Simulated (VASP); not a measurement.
Level of theory: LDA (Ceperley-Alder, Perdew-Zunger), VASP's LDA PAW potentials (set 64) (plane waves; VASP).

VASP ran on this input.

**KPOINTS**
```
kpoints
0
Gamma
 7 7 4
```

INCAR:
```
ALGO  =  Normal
EDIFF  =  1E-8
EDIFFG  =  -0.001
ENCUT  =  400
IBRION  =  1
ISIF  =  2
ISMEAR  =  0
LASPH  =  .True.
LCHARG  =  .False.
LMAXMIX  =  6
LREAL  =  .False.
LWAVE  =  .False.
NELM  =  100
NSW  =  30
PREC  =  Accurate
SIGMA  =  0.05
SYSTEM  =  HfS2
```

POSCAR:
```
HfS2
1.0
  1.7792252524  -3.0817083322   0.0000000000
  1.7792252524   3.0817083322   0.0000000000
  0.0000000000   0.0000000000   5.6857572967
Hf S
1 2
Cart
  3.5584505048   0.0000000000   0.0000000000
  1.7792252524   1.0272381652   1.4408657948
  1.7792252524  -1.0272381652   4.2448915019
```

POTCAR, in this order: Hf_pv S (LDA.64 set). Program: vasp_std.

### Question
What will the output report for the number of irreducible k-points (NKPTS), largest plane-wave count, number of space-group operations, FFT grid (NGX, NGY, NGZ)?

### Answer

```yaml
number of irreducible k-points (NKPTS): 28
largest_plane_wave_count: 1146
number_of_space_group_operations: 12
FFT grid (NGX, NGY, NGZ): 24 × 24 × 40
```

The compound is HfS2 in the 1T layered structure. This run relaxes the ions in a fixed cell. Symmetry was kept, so distortions that lower it aren't found. The start is the result of an earlier pass.
